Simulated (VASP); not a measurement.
Method: LDA (Ceperley-Alder, Perdew-Zunger), VASP's LDA PAW potentials (set 64) (plane waves; VASP).

A VASP calculation is set up with these files.

File KPOINTS:
```
Automatic mesh
0
Gamma
1 1 2
0 0 0
```

### INCAR
```
LREAL = .FALSE.   ! projection in real space or not
LCHARG = .FALSE.
PREC = Accurate
NELM = 100   ! most electronic steps
ISMEAR = 0   ! Gaussian
EDIFF = 1E-6   ! SCF stop (eV)
SIGMA = 0.136
SYSTEM = NbO2
ISIF = 2   ! forces and stress, cell fixed
LWAVE = .FALSE.
LMAXMIX = 4
LASPH = .TRUE.   ! aspherical one-centre terms
ENCUT = 400   ! plane-wave cut-off (eV)
ALGO = Normal
```

**POSCAR**
```
NbO2
1
    4.9773300000     0.0000000000     0.0000000000
    0.0000000000     4.9773300000     0.0000000000
    0.0000000000     0.0000000000     2.9277700000
Nb O
2 4
Direct
  0.5000000000   0.5000000000   0.5000000000
  0.0000000000   0.0000000000   0.0000000000
  0.7118300000   0.7118300000   0.0000000000
  0.2881700000   0.2881700000   0.0000000000
  0.7881700000   0.2118300000   0.5000000000
  0.2118300000   0.7881700000   0.5000000000
```

POTCAR, in this order: Nb_sv O (LDA.64 set). Program: vasp_std.

At this cut-off the stress carries a Pulay error, which pulls relaxed volumes low. Gaps are read on the run's mesh, which can miss a band edge.

**Question.** Predict the energy per atom (σ→0), pressure, band gap (on the k-mesh).

**Answer.** 
| Property | Result |
|---|---|
| energy per atom (σ→0) | -10.279 eV/atom |
| band gap (on the k-mesh) | none (metal, semimetal or under 0.01 eV) |
| pressure | -21.88 GPa |

File OSZICAR:
```
...
DAV:   7    -0.617701746777E+02    0.35680E+00   -0.38324E+00   196   0.124E+01    0.425E+00
DAV:   8    -0.616727543174E+02    0.97420E-01   -0.33403E-01   176   0.436E+00    0.989E-01
DAV:   9    -0.616733222749E+02   -0.56796E-03   -0.39484E-02   186   0.126E+00    0.368E-01
DAV:  10    -0.616732601309E+02    0.62144E-04   -0.75673E-03   192   0.757E-01    0.103E-01
DAV:  11    -0.616731381645E+02    0.12197E-03   -0.10661E-03   192   0.306E-01    0.333E-02
DAV:  12    -0.616731349146E+02    0.32499E-05   -0.55968E-05   200   0.603E-02    0.116E-02
DAV:  13    -0.616731351936E+02   -0.27903E-06   -0.42393E-06   136   0.179E-02
   1 F= -.61673135E+02 E0= -.61673135E+02  d E =-.524090E-08
```

The structure comes from a computed database's NbO2 entry (P4_2/mnm); how it stands against other phases isn't given here. The cell was not relaxed at this level. The k-mesh is coarse (spacing up to 1.26 per Å, 2π included), so the numbers may not be converged in it. The run is one of a series of settings (KPOINTS 1×1×2 Γ-centred mesh against the base run), some of them coarse on purpose.
